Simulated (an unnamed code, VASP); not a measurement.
## InC3S: VASP beside the unnamed code

```
CELL_PARAMETERS angstrom
3.74727 0.00000 0.00000
0.00000 3.74727 0.00000
0.00000 0.00000 3.74727
ATOMIC_POSITIONS crystal
In 0.00000 0.00000 0.00000
C 0.00000 0.50000 0.50000
C 0.50000 0.50000 0.00000
C 0.50000 0.00000 0.50000
S 0.50000 0.50000 0.50000
```

Change from the starting cell: species swapped into the HoBRh3 type (Pm-3m, No. 221).

Alike in both runs: task relaxation of cell and atoms; functional PBE; k mesh 10 × 10 × 10; occupations gaussian, width 0.1 eV; no spin polarisation.

```csv
,VASP,unnamed code
version,VASP 6.6.1,unnamed code
potentials or method,"VASP PAW PBE potentials, release 64 (In_d, C, S)","scalar-relativistic, plane waves, PAW"
plane-wave cutoff (eV),600,420
valence electrons in the cell,31,31
```

|  | VASP | unnamed code | unnamed code less VASP |
| --- | --- | --- | --- |
| gap on the k mesh at the Fermi level, each at its own relaxed structure (eV) | none | none | - |
| relaxed volume (Å³/atom) | 10.69 | 10.70 | +0.010 |
| relaxed cell length with the largest relative difference (Å) | 3.766 | 3.767 | +0.0011 |
| energy change over the relaxation (meV/atom) | -1 | -1 | -0.2 |

A gap of «none» marks a metal or a gap that the smearing closes.

Time and hardware:

|  | VASP | unnamed code |
| --- | --- | --- |
| wall time | not given | 20 s |
| run on | 1 core | 1 thread |
| processor | Intel Xeon Platinum 8375C (Ice Lake) | Arm Neoverse V1 |
| launch command | `mpirun -np 1 vasp_std > vasp.out` | `dft run input.yaml --threads 1 --pin off --max-ram 2048MiB --backend cpu --events-out ev --progress --plain --runs-dir out` |

Each run was timed once on a shared host, so it is rough. The unnamed code's time covers its whole relaxation, of 5 steps. The unnamed code was a development build. These times show the scale of the cost.
